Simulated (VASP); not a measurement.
Elastic constants (GPa) of a crystal from PBE GGA, VASP's PBE PAW potentials (set 64) (VASP):

```json
[
 {"": "xx", "xx": "571.1", "yy": "17.2", "zz": "17.2", "yz": "0.0", "xz": "0.0", "xy": "0.0"},
 {"": "yy", "xx": "17.2", "yy": "571.1", "zz": "17.2", "yz": "0.0", "xz": "0.0", "xy": "0.0"},
 {"": "zz", "xx": "17.2", "yy": "17.2", "zz": "571.1", "yz": "0.0", "xz": "0.0", "xy": "0.0"},
 {"": "yz", "xx": "0.0", "yy": "0.0", "zz": "0.0", "yz": "204.0", "xz": "0.0", "xy": "0.0"},
 {"": "xz", "xx": "0.0", "yy": "0.0", "zz": "0.0", "yz": "0.0", "xz": "204.0", "xy": "0.0"},
 {"": "xy", "xx": "0.0", "yy": "0.0", "zz": "0.0", "yz": "0.0", "xz": "0.0", "xy": "204.0"}
]
```

Question: Work out the Voigt, Reuss and Hill moduli, Young's modulus and Poisson's ratio.

Answer: All eigenvalues are positive (smallest 204.0 GPa), so the crystal is stable. K_V = (C11+C22+C33+2(C12+C13+C23))/9 = (1713.3 + 2×51.6)/9 = 201.8 GPa; G_V = (1713.3 − 51.6 + 3×612.0)/15 = 233.2 GPa. From the compliances, K_R = 201.8 GPa and G_R = 228.0 GPa. Hill: K = 201.8 GPa, G = 230.6 GPa, E = 9KG/(3K+G) = 501.0 GPa, ν = (3K−2G)/(2(3K+G)) = 0.086. K/G = 0.88, below Pugh's 1.75; universal anisotropy A^U = 0.11.

Question: With a density of 2.46 g/cm³, what are the mean sound speeds?

Answer: v_l = √((K+4G/3)/ρ) = 14.39 km/s and v_t = √(G/ρ) = 9.68 km/s. The crystal is Be2C (antifluorite), cubic.

The compound is Be2C in the antifluorite structure. It was relaxed first.
